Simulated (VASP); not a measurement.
# VASP 6.6.1, PBE single-point calculation, AgF (zincblende)

INCAR

```
EDIFF = 1E-7
PREC = Accurate
NSW = 0
IBRION = -1
ENCUT = 520
LWAVE = .FALSE.
SIGMA = 0.02
NBANDS = 16
LCHARG = .FALSE.
ISMEAR = -1
NELM = 120
GGA = PE
LASPH = .TRUE.
ISIF = 2
LREAL = .FALSE.
```

KPOINTS

```
KPOINTS created by Atomic Simulation Environment
0
Gamma
8 8 8
0 0 0
```

KPOINTS_OPT

```
special points
6
Reciprocal
0.0000000000 0.0000000000 0.0000000000 1
-0.5000000000 -0.5000000000 0.0000000000 1
-0.3750000000 -0.3750000000 0.2500000000 1
-0.3750000000 0.0000000000 0.3750000000 1
0.0000000000 0.0000000000 0.5000000000 1
-0.5000000000 -0.2500000000 0.2500000000 1
```

POSCAR

```
Ag F
 1.0000000000000000
    -0.0000000000000000    2.6741814775763322    2.6741814775763322
     2.6741814775763322    0.0000000000000000    2.6741814775763322
     2.6741814775763322    2.6741814775763322    0.0000000000000000
 Ag  F
   1   1
Cartesian
 -0.0000000000000000  0.0000000000000000 -0.0000000000000000
  1.3370907387881659  1.3370907387881659  1.3370907387881659
```

VASP ran with the recommended PBE PAW datasets (18 valence electrons in the cell).

Command

```
mpirun -np 1 vasp_std
```

OSZICAR

```
N       E                     dE             d eps       ncg     rms          rms(c)
DAV:   1     0.100882603935E+03    0.10088E+03   -0.93539E+03   944   0.104E+03
DAV:   2    -0.431879229720E+01   -0.10520E+03   -0.97303E+02  1056   0.249E+02
DAV:   3    -0.718186937512E+01   -0.28631E+01   -0.28580E+01  1128   0.428E+01
DAV:   4    -0.719370697796E+01   -0.11838E-01   -0.11837E-01  1152   0.292E+00
DAV:   5    -0.719379836496E+01   -0.91387E-04   -0.91387E-04  1152   0.260E-01    0.661E+00
DAV:   6    -0.632240488576E+01    0.87139E+00   -0.23822E+00  1104   0.173E+01    0.407E+00
DAV:   7    -0.628906409186E+01    0.33341E-01   -0.16618E-01   928   0.506E+00    0.254E+00
DAV:   8    -0.627882055331E+01    0.10244E-01   -0.68233E-02  1008   0.246E+00    0.594E-01
DAV:   9    -0.627728427829E+01    0.15363E-02   -0.45666E-03  1104   0.643E-01    0.779E-02
DAV:  10    -0.627769944210E+01   -0.41516E-03   -0.30091E-04   984   0.183E-01    0.440E-02
DAV:  11    -0.627769947932E+01   -0.37218E-07   -0.22655E-05  1176   0.474E-02    0.112E-02
DAV:  12    -0.627770064771E+01   -0.11684E-05   -0.66255E-06   968   0.200E-02    0.563E-03
DAV:  13    -0.627770074601E+01   -0.98300E-07   -0.31305E-07  1128   0.484E-03
   1 F= -.62777007E+01 E0= -.62775726E+01  d E =-.256352E-03
       N       E                     dE             ncg
DAV:   1     0.109390109021E+04   -0.28414E+04      192
DAV:   2     0.467070237007E+03   -0.62683E+03      232
DAV:   3     0.449001184436E+03   -0.18069E+02      224
DAV:   4     0.448914918492E+03   -0.86266E-01      240
DAV:   5     0.448914281881E+03   -0.63661E-03      264
DAV:   6     0.448914274365E+03   -0.75160E-05      248
DAV:   7     0.448914274239E+03   -0.12642E-06      240
DAV:   8     0.448914274237E+03   -0.21315E-08      200
```

From OUTCAR

```
k-points           NKPTS =     29   k-points in BZ     NKDIM =     29   number of bands    NBANDS=     16

   NELECT =      18.0000    total number of electrons

   dimension x,y,z NGX =    28 NGY =   28 NGZ =   28
   dimension x,y,z NGXF=    56 NGYF=   56 NGZF=   56

  energy-cutoff  :      520.00
  volume of cell :       38.25
      direct lattice vectors                 reciprocal lattice vectors
     0.000000000  2.674181478  2.674181478    -0.186973100  0.186973100  0.186973100
     2.674181478  0.000000000  2.674181478     0.186973100 -0.186973100  0.186973100
     2.674181478  2.674181478  0.000000000     0.186973100  0.186973100 -0.186973100

 k-points in reciprocal lattice and weights: KPOINTS created by Atomic Simulation Env
   0.00000000  0.00000000  0.00000000       0.002
   0.12500000  0.00000000  0.00000000       0.016
   0.25000000  0.00000000  0.00000000       0.016
   0.37500000  0.00000000  0.00000000       0.016
   0.50000000  0.00000000  0.00000000       0.008
   0.12500000  0.12500000  0.00000000       0.012
   0.25000000  0.12500000  0.00000000       0.047
   0.37500000  0.12500000  0.00000000       0.047
   ...

 E-fermi :   1.3188

 k-point     1 :       0.0000    0.0000    0.0000
  band No.  band energies     occupation
      1     -20.6979      2.00000
      2      -3.0789      2.00000
      3      -3.0789      2.00000
      4      -3.0789      2.00000
      5      -0.1065      2.00000
      6      -0.1065      2.00000
      7       1.2659      1.86746
      8       1.2659      1.86744
      9       1.2659      1.86744
     10       1.3162      1.06605
     11      14.3137      0.00000
     12      14.3137      0.00000
     13      14.3137      0.00000
     14      18.6868      0.00000
     15      19.1244      0.00000
     16      19.1244      0.00000

 k-point     2 :       0.1250    0.0000    0.0000
  band No.  band energies     occupation
      1     -20.6899      2.00000
      2      -3.1244      2.00000
      3      -3.0484      2.00000
      4      -3.0484      2.00000
      5      -0.1166      2.00000
      6      -0.1166      2.00000
      7       0.9906      2.00000
      8       1.2348      1.97054
      9       1.2348      1.97054
     10       1.8397      0.00000
     11      12.8628      0.00000
     12      14.3152      0.00000
     13      14.3152      0.00000
     14      17.7165      0.00000
     15      18.8595      0.00000
     16      18.8595      0.00000

 k-point     3 :       0.2500    0.0000    0.0000
  band No.  band energies     occupation
      1     -20.6687      2.00000
      2      -3.1670      2.00000
      3      -2.9781      2.00000
      4      -2.9781      2.00000
      5      -0.1135      2.00000
      6      -0.1135      2.00000
      7       0.5569      2.00000
      8       1.1351      1.99979
      9       1.1351      1.99979
     10       2.9424      0.00000
     11      10.5066      0.00000
     12      14.2346      0.00000
     13      14.2346      0.00000
     14      16.8264      0.00000
     15      18.5821      0.00000
     16      18.5821      0.00000

 k-point     4 :       0.3750    0.0000    0.0000
  band No.  band energies     occupation
      1     -20.6477      2.00000
      2      -3.1209      2.00000
      3      -2.9137      2.00000
      4      -2.9137      2.00000
      5      -0.0583      2.00000
      6      -0.0583      2.00000
      7       0.0943      2.00000
      8       0.9888      2.00000
      9       0.9888      2.00000
     10       4.4325      0.00000
     11       8.3309      0.00000
     12      14.0505      0.00000
     13      14.0505      0.00000
     14      16.2844      0.00000
     15      18.6425      0.00000
     16      18.6425      0.00000

 k-point     5 :       0.5000    0.0000    0.0000
  band No.  band energies     occupation
      1     -20.6394      2.00000
      2      -3.0730      2.00000
      3      -2.8892      2.00000
      4      -2.8892      2.00000
      5      -0.1158      2.00000
      6      -0.0121      2.00000
      7      -0.0121      2.00000
      8       0.9068      2.00000
      9       0.9068      2.00000
     10       5.7530      0.00000
     11       6.8108      0.00000
     12      13.9520      0.00000
     13      13.9520      0.00000
     14      16.0937      0.00000
     15      18.7392      0.00000
     16      18.7392      0.00000

 k-point     6 :       0.1250    0.1250    0.0000
  band No.  band energies     occupation
      1     -20.6869      2.00000
      2      -3.1652      2.00000
      3      -3.0231      2.00000
      4      -3.0231      2.00000
      5      -0.1709      2.00000
      6      -0.0775      2.00000
      7       1.0397      2.00000
      8       1.1817      1.99789
      9       1.1817      1.99789
     10       1.9573      0.00000
     11      13.3392      0.00000
     12      13.8246      0.00000
     13      13.8246      0.00000
     14      16.4547      0.00000
     15      20.1722      0.00000
     16      20.1722      0.00000

 k-point     7 :       0.2500    0.1250    0.0000
  band No.  band energies     occupation
      1     -20.6699      2.00000
      2      -3.2118      2.00000
      3      -2.9633      2.00000
      4      -2.9514      2.00000
      5      -0.2137      2.00000
      6      -0.0520      2.00000
      7       0.7343      2.00000
      8       1.0720      1.99999
      9       1.1075      1.99995
     10       2.8111      0.00000
     11      11.4254      0.00000
     12      13.5459      0.00000
     13      13.7343      0.00000
     14      15.9349      0.00000
     15      19.2729      0.00000
     16      20.3075      0.00000

 k-point     8 :       0.3750    0.1250    0.0000
  band No.  band energies     occupation
      1     -20.6490      2.00000
      2      -3.1616      2.00000
      3      -2.9102      2.00000
      4      -2.8801      2.00000
      5      -0.1766      2.00000
      6      -0.0133      2.00000
      7       0.2539      2.00000
      8       0.9331      2.00000
      9       0.9776      2.00000
     10       4.1757      0.00000
     11       9.2405      0.00000
     12      13.1785      0.00000
     13      13.4720      0.00000
     14      16.2003      0.00000
     15      18.9249      0.00000
     16      19.8601      0.00000

 k-point     9 :       0.5000    0.1250    0.0000
  band No.  band energies     occupation
      1     -20.6362      2.00000
      2      -3.0582      2.00000
      3      -2.8928      2.00000
      4      -2.8506      2.00000
      5      -0.1156      2.00000
      6      -0.0331      2.00000
      7      -0.0059      2.00000
      8       0.8180      2.00000
      9       0.8698      2.00000
     10       5.7425      0.00000
     11       7.3555      0.00000
     12      12.6649      0.00000
     13      13.6142      0.00000
     14      16.3219      0.00000
     15      19.0661      0.00000
     16      19.4337      0.00000

 k-point    10 :      -0.3750    0.1250    0.0000
  band No.  band energies     occupation
      1     -20.6391      2.00000
      2      -3.0545      2.00000
      3      -2.9102      2.00000
      4      -2.8743      2.00000
      5      -0.0887      2.00000
      6      -0.0642      2.00000
      7       0.0537      2.00000
      8       0.7588      2.00000
      9       0.9675      2.00000
     10       5.2502      0.00000
     11       7.9249      0.00000
     12      12.3636      0.00000
     13      14.0200      0.00000
     14      16.6351      0.00000
     15      18.7532      0.00000
     16      19.2740      0.00000

 k-point    11 :      -0.2500    0.1250    0.0000
  band No.  band energies     occupation
      1     -20.6560      2.00000
      2      -3.1452      2.00000
      3      -2.9390      2.00000
      4      -2.9361      2.00000
      5      -0.1656      2.00000
      6      -0.0449      2.00000
      7       0.4121      2.00000
      8       0.8608      2.00000
      9       1.1211      1.99990
     10       3.7086      0.00000
     11       9.9504      0.00000
     12      12.3618      0.00000
     13      14.6042      0.00000
     14      17.1518      0.00000
     15      17.8892      0.00000
     16      19.5975      0.00000

 k-point    12 :      -0.1250    0.1250    0.0000
  band No.  band energies     occupation
      1     -20.6768      2.00000
      2      -3.1667      2.00000
      3      -3.0119      2.00000
      4      -2.9909      2.00000
      5      -0.1647      2.00000
      6      -0.0852      2.00000
      7       0.8245      2.00000
      8       1.0425      2.00000
      9       1.2193      1.98630
     10       2.4868      0.00000
     11      11.9168      0.00000
     12      12.9600      0.00000
     13      14.7934      0.00000
     14      17.5100      0.00000
     15      17.7770      0.00000
     16      19.5994      0.00000

 ...

  Total        0.6566006      0.6566006      0.6566006      0.0000000     -0.0000000     -0.0000000
  in kB       27.5048486     27.5048486     27.5048486      0.0000000     -0.0000000     -0.0000000
  external PRESSURE =      27.5048486 kB  Pullay stress =       0.0000000 kB

 POSITION                                       TOTAL-FORCE (eV/Angst)
 -----------------------------------------------------------------------------------
      0.00000      0.00000      0.00000         0.000000      0.000000      0.000000
      1.33709      1.33709      1.33709        -0.000000     -0.000000     -0.000000
 -----------------------------------------------------------------------------------
    total drift:                               -0.000000     -0.000000     -0.000000

  FREE ENERGIE OF THE ION-ELECTRON SYSTEM (eV)
  ---------------------------------------------------
  free  energy   TOTEN  =        -6.2777007460 eV

  energy  without entropy=       -6.2774443937  energy(sigma->0) =       -6.27757257
```

```yaml
gap_between_bands_v_and_c: 0.05 eV
least_direct_gap: 0.05 eV
pressure: 2.8 GPa
```

Band v is the last that the valence electrons fill when counted band by band, and c is the next.

The run took about 16 s on one core of a shared host (Intel Xeon Platinum 8488C) and held 0.17 GiB at most.
